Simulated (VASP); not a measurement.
OSZICAR of a VASP run on ZnF2 (rutile):

OSZICAR:
```
       N       E                     dE             d eps       ncg     rms          rms(c)
DAV:   1     0.590562540043E+03    0.59056E+03   -0.28371E+04  1488   0.234E+03
DAV:   2     0.110272969325E+02   -0.57954E+03   -0.55586E+03  1650   0.559E+02
DAV:   3    -0.569665584766E+02   -0.67994E+02   -0.67611E+02  1712   0.201E+02
DAV:   4    -0.584026190133E+02   -0.14361E+01   -0.14348E+01  1691   0.317E+01
DAV:   5    -0.584143700318E+02   -0.11751E-01   -0.11750E-01  1719   0.283E+00    0.143E+01
DAV:   6    -0.469603585254E+02    0.11454E+02   -0.38577E+00  2019   0.450E+01    0.102E+01
DAV:   7    -0.434169676524E+02    0.35434E+01   -0.37302E+00  2030   0.213E+01    0.450E+00
DAV:   8    -0.508333604830E+02   -0.74164E+01   -0.23054E+00  1959   0.348E+01    0.151E+00
DAV:   9    -0.429871959782E+02    0.78462E+01   -0.13544E+00  1837   0.243E+01    0.128E+00
DAV:  10    -0.438494316364E+02   -0.86224E+00   -0.51602E-01  1488   0.593E+00    0.505E-01
DAV:  11    -0.438400249578E+02    0.94067E-02   -0.10830E-02  2038   0.229E+00    0.282E-01
DAV:  12    -0.439195548048E+02   -0.79530E-01   -0.12891E-02  1854   0.160E+00    0.177E-01
DAV:  13    -0.439500254740E+02   -0.30471E-01   -0.14701E-02  2073   0.256E+00    0.561E-02
DAV:  14    -0.439558445491E+02   -0.58191E-02   -0.34851E-03  1663   0.551E-01    0.692E-02
DAV:  15    -0.439556691415E+02    0.17541E-03   -0.25999E-04  1684   0.276E-01    0.112E-01
DAV:  16    -0.439563821781E+02   -0.71304E-03   -0.74830E-04  1634   0.397E-01    0.445E-02
DAV:  17    -0.439568244480E+02   -0.44227E-03   -0.15618E-04  1564   0.222E-01    0.122E-02
DAV:  18    -0.439568501916E+02   -0.25744E-04   -0.23968E-05  1789   0.406E-02    0.842E-03
DAV:  19    -0.439568686495E+02   -0.18458E-04   -0.39539E-06  2218   0.514E-02    0.115E-02
DAV:  20    -0.439568651199E+02    0.35296E-05   -0.83811E-06  1636   0.863E-02    0.116E-02
DAV:  21    -0.439568725875E+02   -0.74676E-05   -0.43340E-06  2189   0.261E-02    0.942E-03
DAV:  22    -0.439568774194E+02   -0.48319E-05   -0.11163E-06  1560   0.218E-02    0.693E-03
DAV:  23    -0.439568807499E+02   -0.33305E-05   -0.52859E-07  1761   0.839E-03    0.449E-03
DAV:  24    -0.439568851549E+02   -0.44050E-05   -0.65595E-07  1565   0.727E-03    0.151E-03
DAV:  25    -0.439568860756E+02   -0.92070E-06   -0.32635E-08   968   0.206E-03    0.102E-03
DAV:  26    -0.439568866291E+02   -0.55353E-06   -0.28007E-08   786   0.191E-03    0.573E-04
DAV:  27    -0.439568866981E+02   -0.68990E-07   -0.66090E-09   828   0.116E-03
   1 F= -.43956887E+02 E0= -.43956887E+02  d E =-.439569E+02
       N       E                     dE             d eps       ncg     rms          rms(c)
DAV:   1    -0.439570219935E+02   -0.13536E-03   -0.16037E-02  1502   0.989E-01    0.906E-02
DAV:   2    -0.439569728906E+02    0.49103E-04   -0.62335E-04  1775   0.239E-01    0.531E-02
DAV:   3    -0.439569133392E+02    0.59551E-04   -0.61506E-05  1864   0.996E-02    0.110E-02
DAV:   4    -0.439569245094E+02   -0.11170E-04   -0.24871E-05  1502   0.539E-02    0.294E-03
DAV:   5    -0.439569267160E+02   -0.22066E-05   -0.14217E-05  1516   0.406E-02    0.232E-03
DAV:   6    -0.439569362237E+02   -0.95077E-05   -0.39770E-06  1516   0.234E-02    0.811E-04
DAV:   7    -0.439569366392E+02   -0.41547E-06   -0.43467E-07  1563   0.590E-03    0.278E-04
DAV:   8    -0.439569366828E+02   -0.43618E-07   -0.14146E-08  1108   0.137E-03
   2 F= -.43956937E+02 E0= -.43956937E+02  d E =-.499847E-04
```

Q: Which electronic solver shows in the log?

A: It is blocked Davidson (ALGO = Normal, or the opening steps of other solvers). The INCAR had ALGO = Normal.

Q: Can the final energy be trusted as converged?

A: The calculation finished and met its thresholds. It stopped with EDIFF = 1E-7, NELM = 100, NSW = 30 and EDIFFG = -0.01 after 2 ionic steps (r2SCAN+rVV10, plane waves, VASP's PBE PAW potentials (set 64)).

The compound is ZnF2 in the rutile structure. This run relaxes the ions and the cell's shape at fixed volume (ISIF = 4). Symmetry was kept, so distortions that lower it aren't found.
